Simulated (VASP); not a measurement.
```
CELL_PARAMETERS angstrom
      1.65851    -2.87262     0.00000
      1.65851     2.87262     0.00000
      0.00000     0.00000     5.16218
ATOMIC_POSITIONS crystal
  Sc 0.33333 0.66667 0.25000
  Sc 0.66667 0.33333 0.75000
```

Computed with PBE GGA, VASP's PBE PAW potentials (set 64) (plane waves; VASP). Settings: 480 eV cut-off, 12×12×8 Γ-centred mesh, first-order Methfessel-Paxton smearing of 0.10 eV, potentials Sc_sv.

Each row applies one change to this cell, which was relaxed at other settings and keeps the small stress of the first row; at a fixed cut-off the stress holds a Pulay part, so it need not integrate to ΔE exactly. Stress is in GPa, positive when the cell is compressed.

```
change                                                          ΔE (meV/atom)    σxx    σyy    σzz  largest shear component, with its sign (GPa)  largest force (eV/Å)
--------------------------------------------------------------  -------------  -----  -----  -----  --------------------------------------------  --------------------
none                                                                      0.0   0.03   0.03   0.10                                          0.00                 0.000
biaxial strain of +4.0 % in the xy plane                                 29.9  -4.59  -4.59  -1.92                                          0.00                 0.000
biaxial strain of +2.0 % in the xz plane with the ions relaxed            6.9  -2.29  -1.16  -2.43                                          0.00                 0.009
atom 2 (Sc) moved by 0.150 Å along z                                     25.1   0.18   0.18   0.92                                          0.00                 0.666
uniaxial strain of +3.0 % along y                                         6.7  -0.81  -2.93  -0.69                                          0.00                 0.049
isotropic strain of +3.0 %                                               30.0  -4.17  -4.17  -4.02                                          0.00                 0.000
biaxial strain of -0.5 % in the xz plane                                  0.8   0.72   0.32   0.77                                          0.00                 0.009
```

Failed runs are left out, and for metals the shear rows, which the mesh's noise covers.

The crystal is elemental Sc in the hcp structure.
